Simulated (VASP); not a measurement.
# ZrSb2 (Fm-3m) in VASP: notebook

ZrSb2 is run at these levels: r2SCAN; tasks: relaxation of cell and atoms, single point.

Everything below comes from runs of VASP 6.6.1. Logs are shortened: lines on timing, memory, paths and dates and some standing lists are left out, and cuts for length are marked.

**1. The cell of the first run**

It takes space group Fm-3m (No. 225, cubic). Conventional cell: a = 6.556 Å, b = 6.556 Å, c = 6.556 Å, α = 90.00°, β = 90.00°, γ = 90.00°. Within 3.7 Å of Zr (site symmetry m-3m) lie 8 Sb at 2.84 Å. Sb (site symmetry -43m) has 4 Zr at 2.84 Å and 6 Sb at 3.28 Å within 3.7 Å.

**2. Relaxation of cell and atoms, r2SCAN**

Input file POSCAR:

```
ZrSb2
1.0
    0.0000000000      3.2782230091      3.2782230091
    3.2782230091      0.0000000000      3.2782230091
    3.2782230091      3.2782230091      0.0000000000
Zr Sb
1 2
Direct
    0.0000000000      0.0000000000      0.0000000000
    0.2500000000      0.2500000000      0.2500000000
    0.7500000000      0.7500000000      0.7500000000
```

Input file INCAR.step1:

```
SYSTEM = ZrSb2
PREC = Accurate
ENCUT = 600
ISMEAR = 0
SIGMA = 0.1
LREAL = .FALSE.
LASPH = .TRUE.
NELM = 100
GGA = PE
ALGO = Normal
EDIFF = 1E-4
LWAVE = .TRUE.
LCHARG = .FALSE.
```

Input file INCAR.step2:

```
SYSTEM = ZrSb2
PREC = Accurate
ENCUT = 600
EDIFF = 1E-6
ISMEAR = 0
SIGMA = 0.1
LREAL = .FALSE.
LASPH = .TRUE.
NELM = 100
ALGO = Normal
ISIF = 3
LWAVE = .FALSE.
LCHARG = .FALSE.
METAGGA = R2SCAN
LMIXTAU = .TRUE.
IBRION = 2
NSW = 90
EDIFFG = -0.04
ISTART = 1
```

Input file KPOINTS:

```
regular mesh
0
G
  4 4 4
  0 0 0
```

Potentials or basis: VASP PAW PBE potentials, release 64 (Zr_sv, Sb).

Launch:

```
> cat potpaw_PBE.64/Zr_sv/POTCAR potpaw_PBE.64/Sb/POTCAR > POTCAR
> cp INCAR.step1 INCAR
> mpirun -np 1 vasp_std > vasp.out
> cp INCAR.step2 INCAR
> mpirun -np 1 vasp_std > vasp.out
```

OUTCAR:

```text
SYSTEM = ZrSb2
   PREC = Accurate
   ENCUT = 600
   EDIFF = 1E-6
   ISMEAR = 0
   LREAL = .FALSE.
   LASPH = .TRUE.
   NELM = 100
   ISIF = 3
   METAGGA = R2SCAN
   IBRION = 2
   NSW = 90
   EDIFFG = -0.04
   ISTART = 1

 ion  position               nearest neighbor table
   1  0.000  0.000  0.000-   3 2.84   3 2.84   3 2.84   2 2.84   3 2.84   2 2.84   2 2.84   2 2.84

   2  0.250  0.250  0.250-   1 2.84   1 2.84   1 2.84   1 2.84   3 3.28   3 3.28   3 3.28   3 3.28
                             3 3.28   3 3.28
   3  0.750  0.750  0.750-   1 2.84   1 2.84   1 2.84   1 2.84   2 3.28   2 3.28   2 3.28   2 3.28
                             2 3.28   2 3.28

  LATTYP: Found a face centered cubic cell.
 ALAT       =     6.5564460182

  Lattice vectors:

 A1 = (   0.0000000000,   3.2782230091,   3.2782230091)
 A2 = (   3.2782230091,   0.0000000000,   3.2782230091)
 A3 = (   3.2782230091,   3.2782230091,   0.0000000000)

Analysis of symmetry for initial positions (statically):
=====================================================================
 Subroutine PRICEL returns:
 Original cell was already a primitive cell.

 Routine SETGRP: Setting up the symmetry group for a
 face centered cubic supercell.

 Subroutine GETGRP returns: Found 48 space group operations
 (whereof 48 operations were pure point group operations)
 out of a pool of 48 trial point group operations.

The static configuration has the point symmetry O_h .

Analysis of symmetry for dynamics (positions and initial velocities):
=====================================================================
 Subroutine PRICEL returns:
 Original cell was already a primitive cell.

 Routine SETGRP: Setting up the symmetry group for a
 face centered cubic supercell.

 Subroutine GETGRP returns: Found 48 space group operations
 (whereof 48 operations were pure point group operations)
 out of a pool of 48 trial point group operations.

The dynamic configuration has the point symmetry O_h .

 Subroutine INISYM returns: Found 48 space group operations
 (whereof 48 operations are pure point group operations),
 and found     1 'primitive' translations

----------------------------------------------------------------------------------------

                                     Primitive cell

  volume of cell :      70.4605

  direct lattice vectors                    reciprocal lattice vectors
     0.000000000  3.278223009  3.278223009    -0.152521655  0.152521655  0.152521655
     3.278223009  0.000000000  3.278223009     0.152521655 -0.152521655  0.152521655
     3.278223009  3.278223009  0.000000000     0.152521655  0.152521655 -0.152521655

  length of vectors
     4.636107440  4.636107440  4.636107440     0.264175256  0.264175256  0.264175256

  position of ions in fractional coordinates (direct lattice)
     0.000000000  0.000000000  0.000000000
     0.250000000  0.250000000  0.250000000
     0.750000000  0.750000000  0.750000000

  ion indices of the primitive-cell ions
   primitive index   ion index
                 1           1
                 2           2
                 3           3

----------------------------------------------------------------------------------------

 KPOINTS: regular mesh

Automatic generation of k-mesh.
 Grid dimensions read from file:
 generate k-points for:    4    4    4

 Generating k-lattice:

  Cartesian coordinates                     Fractional coordinates (reciprocal lattice)
    -0.038130414  0.038130414  0.038130414     0.250000000  0.000000000  0.000000000
     0.038130414 -0.038130414  0.038130414     0.000000000  0.250000000  0.000000000
     0.038130414  0.038130414 -0.038130414     0.000000000  0.000000000  0.250000000

  Length of vectors
     0.066043814  0.066043814  0.066043814

  Shift w.r.t. Gamma in fractional coordinates (k-lattice)
     0.000000000  0.000000000  0.000000000

 Subroutine IBZKPT returns following result:
 ===========================================

 Found      8 irreducible k-points:

 Following reciprocal coordinates:
            Coordinates               Weight
  0.000000  0.000000  0.000000      1.000000
  0.250000  0.000000  0.000000      8.000000
  0.500000  0.000000  0.000000      4.000000
  0.250000  0.250000  0.000000      6.000000
  0.500000  0.250000  0.000000     24.000000
 -0.250000  0.250000  0.000000     12.000000
  0.500000  0.500000  0.000000      3.000000
 -0.250000  0.500000  0.250000      6.000000
   k-points           NKPTS =      8   k-points in BZ     NKDIM =      8   number of bands    NBANDS=     15
   number of dos      NEDOS =    301   number of ions     NIONS =      3
   total plane-waves  NPLWV =  64000
   dimension x,y,z NGX =    40 NGY =   40 NGZ =   40
   dimension x,y,z NGXF=    80 NGYF=   80 NGZF=   80
   ions per type =               1   2
   NGX,Y,Z   is equivalent  to a cutoff of  14.34, 14.34, 14.34 a.u.
   NGXF,Y,Z  is equivalent  to a cutoff of  28.69, 28.69, 28.69 a.u.
 SYSTEM =  ZrSb2
   PREC   = accura    normal or accurate (medium, high low for compatibility)
   ISTART =      1    job   : 0-new  1-cont  2-samecut
   ICHARG =      0    charge: 1-file 2-atom 10-const
   ISPIN  =      1    spin polarized calculation?
   LNONCOLLINEAR =      F non collinear calculations
   LSORBIT =      F    spin-orbit coupling
   LASPH  =      T    aspherical Exc in radial PAW
   ENCUT  =  600.0 eV  44.10 Ry    6.64 a.u.   9.26  9.26  9.26*2*pi/ulx,y,z
   NELM   =    100;   NELMIN=  2; NELMDL=  0     # of ELM steps
   EDIFF  = 0.1E-05   stopping-criterion for ELM
   LREAL  =      F    real-space projection
   EDIFFG = -.4E-01   stopping-criterion for IOM
   NSW    =     90    number of steps for IOM
   IBRION =      2    ionic relax: 0-MD 1-quasi-New 2-CG
   NFREE  =      1    steps in history (QN), initial steepest desc. (CG)
   ISIF   =      3    stress and relaxation
   ISYM   =      2    0-nonsym 1-usesym 2-fastsym
   POTIM  = 0.5000    time-step for ionic-motion
   TEBEG  =    0.0;   TEEND  =   0.0 temperature during run
   PSTRESS=    0.0 pullay stress
   NELECT =      22.0000    total number of electrons
   NUPDOWN=      -1.0000    fix difference up-down
   EMIN   =  10.00;   EMAX   =-10.00  energy-range for DOS
   EFERMI =   0.00;   METHOD = LEGACY
   ISMEAR =     0;   SIGMA  =   0.10  broadening in eV -4-tet -1-fermi 0-gaus
   EFERMI_NEDOS =   21; number of points for ismear=-14 and -15
   IALGO  =     38    algorithm
   IMIX   =      4    mixing-type and parameters
     AMIX     =   0.40;   BMIX     =  1.00
     AMIX_MAG =   1.60;   BMIX_MAG =  1.00
  volume/ion in A,a.u.               =      23.49       158.50
  Fermi-wavevector in a.u.,A,eV,Ry     =   1.110624  2.098776 16.782605  1.233487
  Thomas-Fermi vector in A             =   2.247178
   LORBIT       =      0    0 simple, 1 ext, 2 COOP (PROOUT), +10 PAW based schemes
   METAGGA = R2SCAN    functional components
   LHFCALC =     F    Hartree Fock is set to
   AEXX    =    0.0000 exact exchange contribution
   IVDW    =     0    specifies the selected vdW correction
   LEPSILON=     F    determine dielectric tensor
   LRPA    =     F    only Hartree local field effects (RPA)
 conjugate gradient relaxation of ions
 non-spin polarized calculation
 Gauss-broadening in eV      SIGMA  =   0.10
  energy-cutoff  :      600.00
  volume of cell :       70.46
 maximum number of plane-waves:      2397
 NGX is ok and might be reduce to    40
   NGX = 19   NGY = 19   NGZ = 19

--------------------------------------- Ionic step        1  -------------------------------------------

 number of electron      22.0000000 magnetization

 Free energy of the ion-electron system (eV)
  ---------------------------------------------------
  ext. energy  EPLUGINS =         0.00000000
  ---------------------------------------------------
  free energy    TOTEN  =       -73.96241313 eV

  energy without entropy =      -73.95050417  energy(sigma->0) =      -73.95645865

------------------------ aborting loop because EDIFF is reached ----------------------------------------

  FORCE on cell =-STRESS in cart. coord.  units (eV):
  Direction    XX          YY          ZZ          XY          YZ          ZX
  --------------------------------------------------------------------------------------
  -------------------------------------------------------------------------------------
  Total        9.4107616      9.4107616      9.4107616      0.0000000     -0.0000000      0.0000000
  in kB      213.9882248    213.9882248    213.9882248      0.0000000     -0.0000000      0.0000000
  external PRESSURE =     213.9882248 kB  Pullay stress =       0.0000000 kB
[... 22 lines left out ...]
  energy  without entropy=      -73.9505041709  energy(sigma->0) =      -73.95645865

--------------------------------------- Ionic step        2  -------------------------------------------

 number of electron      22.0000000 magnetization

 E-fermi :   4.5437     XC(G=0):  -9.3328

 val. band max:        4.4645169545   @ k =   0.2500   0.0000   0.0000
 cond. band min:       5.0495805391   @ k =  -0.2500   0.2500   0.0000
 fundamental gap:      0.5850635846
 Fermi energy:         4.5437266918

 k-point     1 :       0.0000    0.0000    0.0000
  band No.  band energies     occupation
      1     -46.9865      2.00000
      2     -24.2322      2.00000
      3     -24.2322      2.00000
      4     -24.2322      2.00000
      5      -5.5747      2.00000
      6      -2.3316      2.00000
      7       1.9154      2.00000
      8       1.9154      2.00000
      9       1.9154      2.00000
     10       5.5411      0.00000
     11       5.5411      0.00000
     12       5.8840      0.00000
     13       5.8840      0.00000
     14       5.8840      0.00000
     15       8.4993      0.00000
[... 195 lines left out ...]
  energy  without entropy=      -74.8156308389  energy(sigma->0) =      -74.82046390

--------------------------------------- Ionic step        4  -------------------------------------------

 number of electron      22.0000000 magnetization

 Free energy of the ion-electron system (eV)
  ---------------------------------------------------
  ext. energy  EPLUGINS =         0.00000000
  ---------------------------------------------------
  free energy    TOTEN  =       -74.82636362 eV

  energy without entropy =      -74.81670053  energy(sigma->0) =      -74.82153207

 E-fermi :   6.9856     XC(G=0): -10.3335

 val. band max:        6.9551434236   @ k =  -0.2500   0.2500   0.0000
 cond. band min:       7.4959039203   @ k =   0.5000   0.5000   0.0000
 fundamental gap:      0.5407604967
 Fermi energy:         6.9856480891

 k-point     1 :       0.0000    0.0000    0.0000
  band No.  band energies     occupation
      1     -43.9683      2.00000
      2     -21.3131      2.00000
      3     -21.3131      2.00000
      4     -21.3131      2.00000
      5      -4.4350      2.00000
      6       0.4236      2.00000
      7       3.4044      2.00000
      8       3.4044      2.00000
      9       3.4044      2.00000
     10       7.7718      0.00000
     11       7.7718      0.00000
     12       8.6245      0.00000
     13       8.6245      0.00000
     14       8.6245      0.00000
     15      11.3758      0.00000
[... 154 lines left out ...]
  FREE ENERGIE OF THE ION-ELECTRON SYSTEM (eV)
  ---------------------------------------------------
  free  energy   TOTEN  =       -74.8263636176 eV

  energy  without entropy=      -74.8167005297  energy(sigma->0) =      -74.82153207

 reached required accuracy - stopping structural energy minimisation
```

It took 3 min on 1 thread of Intel Xeon 8481C, shared host; peak memory 0.27 GiB.

What came out:

```yaml
Free_energy: -74.8264 eV
Relaxed_volume: 28.62 Å³/atom
Relaxed_cell: a = 4.952 Å, b = 4.952 Å, c = 4.952 Å, α = 60.00°, β = 60.00°, γ = 60.00°
Space_group_after_relaxing_to_0.1_Å: Fm-3m (No. 225)
Energy_gained_by_relaxing: 288.0 meV/atom
Ionic_steps: 4
Pressure_after_relaxing: -0.1 GPa
Band_gap_on_the_k_mesh: zero (bands 11 and 12 overlap by 1.54 eV)
```

The path:
```
step  energy change (eV)  largest force (eV/Å)  pressure (GPa)  volume (Å³)
   1              0.0000                0.0000           21.40        70.46
   2             -0.0294                0.0000           -9.95       107.53
   3             -0.8629                0.0000           -0.54        86.38
   4             -0.8640                0.0000           -0.12        85.87
```

Final structure:
```
CELL_PARAMETERS angstrom
0.00000 3.50159 3.50159
3.50159 0.00000 3.50159
3.50159 3.50159 0.00000
ATOMIC_POSITIONS crystal
Zr 0.00000 0.00000 0.00000
Sb 0.25000 0.25000 0.25000
Sb 0.75000 0.75000 0.75000
```

Caveat: the k points lie up to 0.39 Å⁻¹ apart in the final cell, too coarse for converged energies and pressures of a metal; the volume moved by over 15 % at a fixed basis, so the end points are rough; the PAW data sets were made with another functional, which shifts forces and pressure a little; spin-orbit coupling is left out, which moves the levels of the heavy elements.

**3. Single point, r2SCAN**

This run uses another cell than the first one, of 28.52 Å³/atom.

Input file POSCAR:

```
ZrSb2
1.0
    0.0000000000      3.4973357557      3.4973357557
    3.4973357557      0.0000000000      3.4973357557
    3.4973357557      3.4973357557      0.0000000000
Zr Sb
1 2
Direct
    0.0000000000      0.0000000000      0.0000000000
    0.2500000000      0.2500000000      0.2500000000
    0.7500000000      0.7500000000      0.7500000000
```

Input file INCAR.step1:

```
SYSTEM = ZrSb2
PREC = Accurate ; ENCUT = 520
ISMEAR = 0 ; SIGMA = 0.1
LREAL = .False. ; LASPH = .True.
NELM = 100 ; NBANDS = 18
GGA = PE ; ALGO = Normal
EDIFF = 1E-4 ; LWAVE = .True.
LCHARG = .False.
```

Input file INCAR.step2:

```
SYSTEM = ZrSb2
PREC = Accurate ; ENCUT = 520
EDIFF = 1E-6 ; ISMEAR = 0
SIGMA = 0.1 ; LREAL = .False.
LASPH = .True. ; NELM = 100
ALGO = Normal ; ISIF = 2
LWAVE = .False. ; LCHARG = .True.
METAGGA = R2SCAN ; LMIXTAU = .True.
LELF = .True. ; LVHAR = .True.
NBANDS = 18 ; ISTART = 1
```

Input file KPOINTS:

```
regular mesh
0
Gamma
  4 4 4
  0 0 0
```

Potentials or basis: VASP PAW PBE potentials, release 64 (Zr_sv, Sb).

Launch:

```
> cat potpaw_PBE.64/Zr_sv/POTCAR potpaw_PBE.64/Sb/POTCAR > POTCAR
> cp INCAR.step1 INCAR
> mpirun -np 1 vasp_std > vasp.out
> cp INCAR.step2 INCAR
> mpirun -np 1 vasp_std > vasp.out
```

Wall time 91 s (1 thread of Oxide Virtual Turin-like, shared host); peak memory 0.22 GiB.

The run converged. Its results:

* Free energy: -74.8290 eV
* Pressure: 0.1 GPa
* Band gap on the k mesh: zero (bands 11 and 12 overlap by 1.54 eV)

Levels at points of the mesh, in eV from the Fermi level:
| k point | band 7 | band 8 | band 9 | band 10 | band 11 | band 12 | band 13 | band 14 | band 15 | band 16 |
| --- | --- | --- | --- | --- | --- | --- | --- | --- | --- | --- |
| (0.00, 0.00, 0.00) | -3.60 | -3.60 | -3.60 | 0.78 | 0.78 | 1.64 | 1.64 | 1.64 | 4.39 | 4.39 |
| (0.50, 0.00, 0.00) | -2.74 | -2.74 | -1.76 | -1.08 | -1.08 | -0.75 | 1.07 | 1.07 | 3.08 | 5.07 |
| (0.50, 0.50, 0.00) | -5.20 | -3.20 | -3.20 | -0.35 | -0.35 | 0.50 | 1.48 | 3.08 | 3.88 | 5.32 |

Caveat: the k points lie up to 0.39 Å⁻¹ apart, too coarse for converged energies and pressures of a metal; the PAW data sets were made with another functional, which shifts forces and pressure a little; spin-orbit coupling is left out, which moves the levels of the heavy elements.

(Part 1 of 2 ends here.)

The gap in the log of VASP goes by the Fermi energy; the results here count the filled bands.